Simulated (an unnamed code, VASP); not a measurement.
# P2WSeS (2H-WSSe under blue phosphorene, AC): VASP beside the unnamed code, part 2 of 2

Aim: how closely do two programs agree when they are given the same cell, functional and k mesh? Of the first pair: The structure shown is the start of the unnamed-code relaxation below; VASP solves that cell, so the two are compared at the walk's first step.

VASP 6.6.1 and the unnamed code.

So far: Set-up; the unnamed code: relaxation, PBE with D3(BJ); VASP: single point, PBE with D3(BJ), start cell, pair 1.

## Step 4: Side by side

Known differences besides the potentials themselves: the unnamed code cuts the interaction across the vacuum, VASP repeats the sheet with a dipole correction (LDIPOL); the data sets hold 46 valence electrons in the unnamed code (on its default PAW (the set named soft_2) files) and 28 in VASP; the cutoff is 420 eV in the unnamed code and 520 eV in VASP. Total energies have different zeros and are not compared.

Forces (eV/Å; atoms numbered as in POSCAR):

```tsv
atom	unnamed code x, y, z	VASP x, y, z
Se1	0.000, 0.000, 2.732	0.000, 0.000, 2.797
W2	0.000, 0.000, -0.251	0.000, 0.000, -0.224
S3	0.000, 0.000, -2.880	0.000, 0.000, -2.974
P4	0.000, 0.000, 0.284	0.000, 0.000, 0.376
P5	0.000, 0.000, 0.115	0.000, 0.000, 0.025
```

The forces differ by 45 meV/Å r.m.s., which is 4.2 % of the r.m.s. force of 1.060 eV/Å (both taken over all components). Where the cell holds vacuum, a pressure given here is an average over it and none of the material.

## Step 5: Other set-ups

Further runs change the set-up of one program: the unnamed code's method, potentials or start, or VASP's data sets, cutoff or form of LDA. The table gives that difference for each run.

```tsv
run	r.m.s. force difference (meV/Å)
as above	45
VASP with the data sets Se_sv_GW, W, S and P and a cutoff of 620 eV	46
```

## Step 6: unnamed code: relaxation, PBE with D3(BJ)

This run makes the geometry at which the two programs are then compared.

The structure compared here is the end of the unnamed-code relaxation.

This is the run of step 2 again, met here at its other cell.

## Step 7: VASP: single point, PBE with D3(BJ), relaxed cell, pair 2

The same cell, functional, mesh and smearing now go to VASP, with its own data sets.

File INCAR:

```
SYSTEM = P2WSeS
PREC = Accurate
ENCUT = 520
EDIFF = 1E-06
NELM = 120
ISMEAR = -1
SIGMA = 0.05
LREAL = .FALSE.
ALGO = Normal
GGA = PE
IVDW = 12
NBANDS = 20
LASPH = .TRUE.
LORBIT = 11
LWAVE = .FALSE.
LCHARG = .FALSE.
ISIF = 2
LDIPOL = .TRUE.
IDIPOL = 3
DIPOL = 0.5 0.5 0.501
LVHAR = .TRUE.
GGA_COMPAT = .FALSE.
EFERMI = MIDGAP
NELMDL = -8
KPAR = 2
```

File POSCAR:

```
P2WSeS
1.0
    3.2298941031      0.0000000000      0.0000000000
   -1.6149470515      2.7971703448      0.0000000000
    0.0000000000      0.0000000000     46.8448128103
Se W S P
1 1 1 2
Direct
    0.3333333333      0.6666666667      0.4158177097
    1.0000000000      0.0000000000      0.4524335964
    0.3333333333      0.6666666667      0.4852639808
    0.3333333333      0.6666666667      0.5631295891
    1.0000000000      0.0000000000      0.5898259863
```

File KPOINTS:

```
Automatic mesh
0
Gamma
12 12 1
0 0 0
```

PAW data sets: Se, W, S and P (PBE family, release 64).

Run with:

```bash
$ mpirun -np 2 vasp_std
```

Numbers of over 12 decimals in the logs are rounded to 6 here.

The program printed:

```text
[... set-up lines as in an earlier step ...]
 entering main loop
       N       E                     dE             d eps       ncg     rms          rms(c)
DAV:   1     0.220711970335E+03    0.22071E+03   -0.88056E+03   760   0.988E+02
DAV:   2    -0.312434391803E+01   -0.22384E+03   -0.21104E+03  1208   0.179E+02
DAV:   3    -0.338072984466E+02   -0.30683E+02   -0.30503E+02   952   0.821E+01
DAV:   4    -0.347055919374E+02   -0.89829E+00   -0.89385E+00  1152   0.170E+01
[...]
DAV:  25    -0.333522128478E+02   -0.52019E-05   -0.83278E-08   668   0.934E-04    0.277E-04
DAV:  26    -0.333522141201E+02   -0.12723E-05   -0.32801E-08   656   0.480E-04    0.424E-04
DAV:  27    -0.333522149597E+02   -0.83963E-06   -0.62143E-09   500   0.300E-04
   1 F= -.34941614E+02 E0= -.34941614E+02  d E =-.692184E-07
```

From OUTCAR (step 7):

```text
 Edisp (eV)   -1.58940

  Total      -0.28858    -0.28858    -0.30927    -0.00000     0.00000     0.00000
  in kB      -1.09247    -1.09247    -1.17080    -0.00000     0.00000     0.00000
  external pressure =       -1.12 kB  Pullay stress =        0.00 kB

 POSITION                                       TOTAL-FORCE (eV/Angst)
 -----------------------------------------------------------------------------------
     -0.00000      1.86478     19.47890         0.000000      0.000000      0.043858
      0.00000      0.00000     21.19417        -0.000000      0.000000      0.016681
     -0.00000      1.86478     22.73210         0.000000     -0.000000     -0.061023
     -0.00000      1.86478     26.37970        -0.000000      0.000000      0.094306
      0.00000      0.00000     27.63029        -0.000000      0.000000     -0.093821
 -----------------------------------------------------------------------------------
    total drift:                                0.000000     -0.000000     -0.000138

  FREE ENERGIE OF THE ION-ELECTRON SYSTEM (eV)
  ---------------------------------------------------
  free  energy   TOTEN  =       -34.9416143819 eV

  energy  without entropy=      -34.9416143127  energy(sigma->0) =      -34.94161435

[... 1 part as in an earlier step ...]

[... 2 further parts left out ...]
[key lines of the parts left out:]
E-fermi :  -2.1536
```

## Step 8: Comparison

What differs besides the data sets and the points named for the pairs above, as far as they apply: the data sets hold 46 valence electrons in the unnamed code (on its default PAW (the set named soft_2) files) and 28 in VASP. Total energies have different zeros and are not compared.

The two programs side by side:

```tsv
quantity	unnamed code	VASP	difference
gap on the k mesh (eV)	1.407	1.446	-0.039
```

Forces (eV/Å; atoms numbered as in POSCAR):

```tsv
atom	unnamed code x, y, z	VASP x, y, z
Se1	0.000, 0.000, 0.001	0.000, 0.000, 0.044
W2	0.000, 0.000, -0.001	0.000, 0.000, 0.017
S3	0.000, 0.000, 0.001	0.000, 0.000, -0.061
P4	0.000, 0.000, 0.000	0.000, 0.000, 0.094
P5	0.000, 0.000, 0.000	0.000, 0.000, -0.094
```

The forces differ by 40 meV/Å r.m.s., where the r.m.s. force is 0.000 eV/Å in the unnamed code and 0.040 eV/Å in VASP: the atoms lie near their places of rest in the unnamed code, so a percentage would say little (all taken over all components). A gap on the mesh is an upper bound, since the band edges may lie between its points; neither run holds spin-orbit coupling, which can move the band edges of a compound of W. Where the cell holds vacuum, a pressure given here is an average over it and none of the material.

## Step 9: Summary of results

| Property | Result |
| --- | --- |
| r.m.s. force difference (single point, PBE with D3(BJ), start cell, pair 1) | 4.2 % of the r.m.s. force |
| r.m.s. force difference (single point, PBE with D3(BJ), relaxed cell, pair 2) | 40 meV/Å |

**Reading.** The r.m.s. force difference is 40 meV/Å (single point, PBE with D3(BJ), relaxed cell, pair 2), beyond the 12 meV/Å picked in this series as the mark of a large difference. The data sets hold unlike numbers of valence electrons (46 in the unnamed code and 28 in VASP), so part of the differences may come from the potentials. For single point, PBE with D3(BJ), start cell, pair 1, no further run moves any of the tabulated differences by more than a quarter of its size. What causes the difference of the single point, PBE with D3(BJ), relaxed cell, pair 2 pair stays open here. Such differences can come from data sets, numerical settings and the points named under the comparisons, not from the functional's error against experiment.

[Lines on the potential files, build, host, timing and source positions are cut from VASP's logs without a mark.]

[Logs are printed without paths, hosts, clocks, repeated set-up lines and the standing remarks that a program may print on its own settings, such as how far it seeks lower states.]

[Hosts, paths, dates, database ids (printed as entryN), source tags and the programs' standing remarks are cut or masked in the printed files.]

[VASP runs that did not converge can be left out without a line of their own.]
